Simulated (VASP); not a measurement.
OSZICAR of a VASP run on CdTe (zinc blende):

OSZICAR:
```
       N       E                     dE             d eps       ncg     rms          rms(c)
DAV:   1     0.106929353497E+03    0.10693E+03   -0.87794E+03   770   0.122E+03
DAV:   2    -0.934792314843E+00   -0.10786E+03   -0.10369E+03   844   0.291E+02
DAV:   3    -0.445759355894E+01   -0.35228E+01   -0.35162E+01   939   0.558E+01
DAV:   4    -0.448626491564E+01   -0.28671E-01   -0.28669E-01  1005   0.459E+00
DAV:   5    -0.448643993683E+01   -0.17502E-03   -0.17502E-03   894   0.277E-01    0.118E+01
DAV:   6    -0.420172108480E+01    0.28472E+00   -0.62796E-01   874   0.140E+01    0.855E+00
DAV:   7    -0.417195479454E+01    0.29766E-01   -0.19517E-01   869   0.381E+00    0.247E+00
DAV:   8    -0.417018439519E+01    0.17704E-02   -0.20604E-02   804   0.226E+00    0.830E-01
DAV:   9    -0.417000215645E+01    0.18224E-03   -0.13443E-03   814   0.422E-01    0.269E-01
DAV:  10    -0.417000366293E+01   -0.15065E-05   -0.14841E-04   895   0.115E-01    0.787E-02
DAV:  11    -0.417001036240E+01   -0.66995E-05   -0.35298E-05   938   0.760E-02    0.197E-02
DAV:  12    -0.417000946748E+01    0.89491E-06   -0.36729E-06   864   0.299E-02
   1 F= 0.50583154E+01 E0= 0.50583154E+01  d E =0.505832E+01
```

Task: Which electronic solver shows in the log?

Result: It is blocked Davidson (ALGO = Normal, or the opening steps of other solvers). The INCAR had ALGO = Normal.

Task: Can the final energy be trusted as converged?

Result: Self-consistency was reached. It stopped with EDIFF = 1E-6, NELM = 100, NSW = 40 and EDIFFG = -0.02 after 1 ionic step (PBEsol GGA, plane waves, VASP's PBE PAW potentials (set 64)).

The compound is CdTe in the zinc blende structure. It was relaxed first under an external pressure of 30 GPa, and this run keeps that pressure (PSTRESS = 300). F in the last line is therefore the enthalpy, with the pressure–volume term added to the electronic energy of -4.170 eV. Zinc blende is hypothetical at this pressure, where real CdTe takes denser structures.
